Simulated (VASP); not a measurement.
RbAuSe2O9 (a cell with a defect), 13 atoms in the cell. The cell holds a defect, 13 atoms: a = 5.107 Å, b = 5.925 Å, c = 7.235 Å, α = 66.92°, β = 90.29°, γ = 115.51°. The cell was built by a generator and needn't be a form met in nature.

```yaml
Program: VASP 6.6.1
Task: single point
Functional: PBE
Potentials_or_basis: VASP PAW PBE potentials, release 64 (Rb_sv, O, Au, Se)
Cutoff: 520 eV
k_mesh: 3 × 3 × 2
Occupations: fermi-dirac, width 0.05 eV
Spin: no spin polarisation
Dipole_correction: no
Further_INCAR_settings: ALGO = Fast; EDIFF = 1e-07; NBANDS = 55
```

Potentials or basis: VASP PAW PBE potentials, release 64 (Rb_sv, O, Au, Se).

The run is started by

```bash
$ cat potpaw_PBE.64/Rb_sv/POTCAR potpaw_PBE.64/O/POTCAR potpaw_PBE.64/Au/POTCAR potpaw_PBE.64/Se/POTCAR > POTCAR
$ mpirun -np 1 vasp_std > vasp.out
```

Hardware: 1 thread of Intel(R) Xeon(R) Platinum 8259CL CPU @ 2.50GHz (Skylake/Cascade Lake), on a shared host.

**Question.** How long does it take, and how much memory?

**Answer.** It took 5.3 min on 1 thread of Intel(R) Xeon(R) Platinum 8259CL CPU @ 2.50GHz (Skylake/Cascade Lake) (shared host), peak memory 0.37 GiB. Counts: scf iterations 25, k points 10.
